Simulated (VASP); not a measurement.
Output of a VASP run:

**OUTCAR**
```
 ion  position               nearest neighbor table
   1  0.750  0.750  0.000-   5 2.18   3 2.18   4 2.18   6 2.18   2 2.84   2 2.84
   2  0.250  0.250  0.000-   6 2.18   4 2.18   3 2.18   5 2.18   1 2.84   1 2.84
   3  0.885  0.799  0.683-   1 2.18   2 2.18
   4  0.115  0.201  0.317-   2 2.18   1 2.18
   5  0.615  0.299  0.914-   1 2.18   2 2.18
   6  0.385  0.701  0.086-   2 2.18   1 2.18
  LATTYP: Found a body centered orthorhombic cell.
 ALAT       =     5.6796600000
 B/A-ratio  =     1.0361651930
 C/A-ratio  =     1.7699429191
 Subroutine PRICEL returns:
 Original cell was already a primitive cell.
 Subroutine GETGRP returns: Found  8 space group operations
The static configuration has the point symmetry C_2h.
 The point group associated with its full space group is D_2h.
The dynamic configuration has the point symmetry C_2h.
 Subroutine INISYM returns: Found  8 space group operations
 Subroutine IBZKPT returns following result:
 Found     18 irreducible k-points:

 Following reciprocal coordinates:
            Coordinates               Weight
  0.000000  0.000000  0.000000      1.000000
  0.250000  0.000000  0.000000      4.000000
  0.500000  0.000000  0.000000      2.000000
  0.000000  0.250000  0.000000      4.000000
  0.250000  0.250000  0.000000      8.000000
  0.500000  0.250000  0.000000      8.000000
 -0.250000  0.250000  0.000000      4.000000
  0.000000  0.500000  0.000000      2.000000
  0.250000  0.500000  0.000000      8.000000
  0.500000  0.500000  0.000000      2.000000
  0.250000  0.250000  0.250000      2.000000
 -0.250000  0.250000  0.250000      2.000000
  0.500000  0.500000  0.250000      4.000000
 -0.250000  0.500000  0.250000      4.000000
  0.250000 -0.250000  0.250000      2.000000
  0.500000 -0.250000  0.250000      4.000000
 -0.250000 -0.250000  0.250000      2.000000
  0.500000  0.500000  0.500000      1.000000
 Subroutine IBZKPT_HF returns following result:
   k-points           NKPTS =     18   k-points in BZ     NKDIM =     64   number of bands    NBANDS=     20
   number of dos      NEDOS =    301   number of ions     NIONS =      6
   total plane-waves  NPLWV =  64000
   dimension x,y,z NGX =    40 NGY =   40 NGZ =   40
   dimension x,y,z NGXF=    80 NGYF=   80 NGZF=   80
   ions per type =               2   4
   PREC   = accura    normal or accurate (medium, high low for compatibility)
   ISTART =      0    job   : 0-new  1-cont  2-samecut
   ICHARG =      2    charge: 1-file 2-atom 10-const
   ISPIN  =      1    spin polarized calculation?
   LNONCOLLINEAR =      F non collinear calculations
   LSORBIT =      F    spin-orbit coupling
   INIWAV =      1    electr: 0-lowe 1-rand  2-diag
   ENCUT  =  300.0 eV  22.05 Ry    4.70 a.u.   9.15  9.15  9.15*2*pi/ulx,y,z
   NELM   =    100;   NELMIN=  2; NELMDL= -5     # of ELM steps
   EDIFF  = 0.1E-05   stopping-criterion for ELM
   LREAL  =      F    real-space projection
   NLSPLINE    = F    spline interpolate recip. space projectors
   LMAXMIX     =    2 max onsite mixed and CHGCAR
   VOSKOWN=      0    Vosko Wilk Nusair interpolation
   EDIFFG = 0.1E-04   stopping-criterion for IOM
   NSW    =      0    number of steps for IOM
   NBLOCK =      1;   KBLOCK =      1    inner block; outer block
   IBRION =     -1    ionic relax: 0-MD 1-quasi-New 2-CG
   NFREE  =      0    steps in history (QN), initial steepest desc. (CG)
   ISIF   =      2    stress and relaxation
   ISYM   =      3    0-nonsym 1-usesym 2-fastsym
   TEIN   =    0.0    initial temperature
   TEBEG  =    0.0;   TEEND  =   0.0 temperature during run
   SMASS  =  -3.00    Nose mass-parameter (am)
   PSTRESS=    0.0 pullay stress
   NELECT =      32.0000    total number of electrons
   EFERMI =   0.00;   METHOD = LEGACY
   ISMEAR =    -1;   SIGMA  =   0.01  broadening in eV -4-tet -1-fermi 0-gaus
   IALGO  =     38    algorithm
   LDIAG  =      T    sub-space diagonalisation (order eigenvalues)
   IMIX   =      1    mixing-type and parameters
     AMIX     =   0.40;   BMIX     =  1.00
...
```

OSZICAR:
```
       N       E                     dE             d eps       ncg     rms          rms(c)
DAV:   1    -0.576178531458E+03   -0.57618E+03   -0.95896E+03   720   0.850E+02
DAV:   2    -0.734834609948E+03   -0.15866E+03   -0.15401E+03  1056   0.190E+02
DAV:   3    -0.746554555173E+03   -0.11720E+02   -0.11649E+02   860   0.606E+01
DAV:   4    -0.746835492575E+03   -0.28094E+00   -0.27994E+00   936   0.107E+01
DAV:   5    -0.375996128148E+02    0.70924E+03   -0.25477E+00   792   0.100E+01    0.170E+01
DAV:   6    -0.363779242387E+02    0.12217E+01   -0.20326E+00   840   0.704E+00    0.109E+01
DAV:   7    -0.362743856323E+02    0.10354E+00   -0.77255E-01   840   0.422E+00    0.769E+00
DAV:   8    -0.362733515342E+02    0.10341E-02   -0.91565E-02   932   0.157E+00    0.503E+00
DAV:   9    -0.362682578461E+02    0.50937E-02   -0.10604E-02   856   0.587E-01    0.297E+00
DAV:  10    -0.362664108952E+02    0.18470E-02   -0.22777E-03   860   0.278E-01    0.174E+00
DAV:  11    -0.362658174550E+02    0.59344E-03   -0.49360E-04   948   0.143E-01    0.100E+00
DAV:  12    -0.362656493699E+02    0.16809E-03   -0.21852E-04   876   0.975E-02    0.563E-01
DAV:  13    -0.362656202232E+02    0.29147E-04   -0.84616E-05   892   0.603E-02    0.312E-01
DAV:  14    -0.362656213764E+02   -0.11532E-05   -0.25852E-05   864   0.350E-02    0.173E-01
DAV:  15    -0.362656265127E+02   -0.51363E-05   -0.97951E-06   856   0.221E-02    0.948E-02
DAV:  16    -0.362656305717E+02   -0.40590E-05   -0.38830E-06   788   0.141E-02    0.525E-02
DAV:  17    -0.362656330042E+02   -0.24325E-05   -0.14868E-06   516   0.937E-03    0.294E-02
DAV:  18    -0.362656343136E+02   -0.13095E-05   -0.85853E-07   468   0.720E-03    0.164E-02
DAV:  19    -0.362656349805E+02   -0.66691E-06   -0.34907E-07   432   0.439E-03
   1 F= -.36265635E+02 E0= -.36265635E+02  d E =-.416867E-11
```

OUTCAR:
```
------------------------ aborting loop because EDIFF is reached ----------------------------------------
  FORCE on cell =-STRESS in cart. coord.  units (eV):
  Direction    XX          YY          ZZ          XY          YZ          ZX
  --------------------------------------------------------------------------------------
  Total       -2.7742699     -2.4794801     -3.2382962      0.0000000      0.0000000      0.0000000
  in kB      -26.4565987    -23.6453599    -30.8817476      0.0000000      0.0000000      0.0000000
  external PRESSURE =     -26.9945687 kB  Pullay stress =       0.0000000 kB
  volume of cell :      168.01
      direct lattice vectors                 reciprocal lattice vectors
    -2.942533000  5.026337000  2.839830000     0.000000000  0.099476020  0.176066877
     2.942533000 -5.026337000  2.839830000     0.169921629  0.000000000  0.176066877
     2.942533000  5.026337000 -2.839830000     0.169921629  0.099476020  0.000000000
 POSITION                                       TOTAL-FORCE (eV/Angst)
 -----------------------------------------------------------------------------------
      0.00000      0.00000      4.25975        -0.000000      0.000000      0.000000
      0.00000      0.00000      1.41992         0.000000     -0.000000     -0.000000
      1.75705      3.86777      2.83983         0.710124      0.687672     -0.000000
      1.18549      1.15857      0.00000        -0.710124     -0.687672      0.000000
      1.75705      6.18491      0.00000         0.710124     -0.687672     -0.000000
      1.18549     -1.15857      2.83983        -0.710124      0.687672      0.000000
 -----------------------------------------------------------------------------------
    total drift:                               -0.000009      0.000002      0.000001
  FREE ENERGIE OF THE ION-ELECTRON SYSTEM (eV)
  ---------------------------------------------------
  free  energy   TOTEN  =       -36.2656349805 eV

  energy  without entropy=      -36.2656349805  energy(sigma->0) =      -36.26563498

  exchange ACFDT corr.  =         0.00000000  see jH, gK, PRB 81, 115126
```
(Selected blocks of OUTCAR.)

POSCAR:
```
SiS2
1
   -2.9425330000     5.0263370000     2.8398300000
    2.9425330000    -5.0263370000     2.8398300000
    2.9425330000     5.0263370000    -2.8398300000
Si S
2 4
Direct
  0.7500000000   0.7500000000   0.0000000000
  0.2500000000   0.2500000000   0.0000000000
  0.8847500000   0.7985600000   0.6833100000
  0.1152500000   0.2014400000   0.3166900000
  0.6152500000   0.2985600000   0.9138100000
  0.3847500000   0.7014400000   0.0861900000
```

Task: Write an INCAR and KPOINTS that could have produced this output.

Result: One answer among several that fit: the input of the run itself, B3LYP hybrid, plane waves, VASP's PBE PAW potentials (set 64).

**INCAR**
```
AEXX=0.2
AGGAC=0.81
AGGAX=0.72
ALDAC=0.19
ALGO=Normal
EDIFF=1E-6
ENCUT=300
GGA=B3
HFRCUT=-1
ISIF=2
ISMEAR=-1
ISYM=3
LASPH=.TRUE.
LCHARG=.FALSE.
LHFCALC=.TRUE.
LREAL=.FALSE.
LWAVE=.FALSE.
NELM=100
PREC=Accurate
PRECFOCK=Fast
SIGMA=0.01
SYSTEM=SiS2
```

**KPOINTS**
```
Automatic mesh
0
gamma
4 4 4
```

POTCAR, in this order: Si S (PBE.64 set). Program: vasp_std.

The structure comes from a computed database's SiS2 entry; how it stands against other phases isn't given here. The cell was not relaxed at this level. The run is one of a series of settings (AEXX = 0.2, AGGAC = 0.81, AGGAX = 0.72, ALDAC = 0.19, GGA = B3, HFRCUT = -1, ISYM = 3, LHFCALC = .TRUE., PRECFOCK = Fast against the base run), some of them coarse on purpose.
